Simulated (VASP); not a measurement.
Method: PBE GGA, VASP's PBE PAW potentials (set 64) (plane waves; VASP).

VASP input:

File KPOINTS:
```
Automatic mesh
0
Gamma
7 7 4
0 0 0
```

File POSCAR:
```
ZrSe2
1
    1.8850000000    -3.2649160000     0.0000000000
    1.8850000000     3.2649160000     0.0000000000
    0.0000000000     0.0000000000     6.1400000000
Zr Se
1 2
Direct
  0.0000000000   0.0000000000   0.0000000000
  0.3333330000   0.6666670000   0.2550000000
  0.6666670000   0.3333330000   0.7450000000
```

INCAR:
```
! general
SYSTEM  = ZrSe2
PREC    = Accurate
ENCUT   = 400   ! plane-wave cut-off (eV)
LREAL   = .False.   ! projection in real space or not
LASPH   = .True.   ! aspherical one-centre terms
NELECT  = 23.5

! electronic loop
EDIFF   = 1E-6   ! SCF stop (eV)
NELM    = 100   ! most electronic steps
ALGO    = Normal   ! blocked Davidson
LMAXMIX = 4   ! l cut-off of mixed one-centre charges

! smearing
ISMEAR  = 0
SIGMA   = 0.05   ! width (eV)

! functional
GGA     = PE

! ions
ISIF    = 2

! output
LWAVE   = .False.
LCHARG  = .False.
```

POTCAR, in this order: Zr_sv Se (PBE.64 set). Program: vasp_std.

The cell is charged, with a uniform compensating background.

Task: What does the run give for the energy per atom (σ→0), pressure, band gap (on the k-mesh)?

Result: 
```
Quantity                                                    Result
------------------------  ----------------------------------------
energy per atom (σ→0)                               -7.185 eV/atom
band gap (on the k-mesh)  none (metal, semimetal or under 0.01 eV)
pressure                                                 -7.75 GPa
```

File OSZICAR:
```
...
DAV:   7    -0.215536019552E+02    0.55816E-01   -0.43317E-01  1136   0.396E+00    0.233E+00
DAV:   8    -0.215539067094E+02   -0.30475E-03   -0.71353E-02  1272   0.171E+00    0.516E-01
DAV:   9    -0.215548976022E+02   -0.99089E-03   -0.76010E-03  1168   0.662E-01    0.201E-01
DAV:  10    -0.215550733519E+02   -0.17575E-03   -0.72600E-04  1480   0.225E-01    0.668E-02
DAV:  11    -0.215550496034E+02    0.23748E-04   -0.53043E-05  1120   0.488E-02    0.219E-02
DAV:  12    -0.215550533286E+02   -0.37252E-05   -0.20828E-05  1144   0.294E-02    0.547E-03
DAV:  13    -0.215550534858E+02   -0.15717E-06   -0.85020E-07   856   0.628E-03
   1 F= -.21555053E+02 E0= -.21553937E+02  d E =-.223348E-02
```

The compound is ZrSe2 in the 1T layered structure. The cell was not relaxed at this level. The run is one of a series of settings (NELECT = 23.5 against the base run), some of them coarse on purpose. Here half an electron per cell is missing, which leaves holes in the valence band, so the lack of a gap says nothing about neutral ZrSe2. The energy and pressure also depend on the compensating background and the zero of the potential, and can't be compared with those of the neutral crystal.
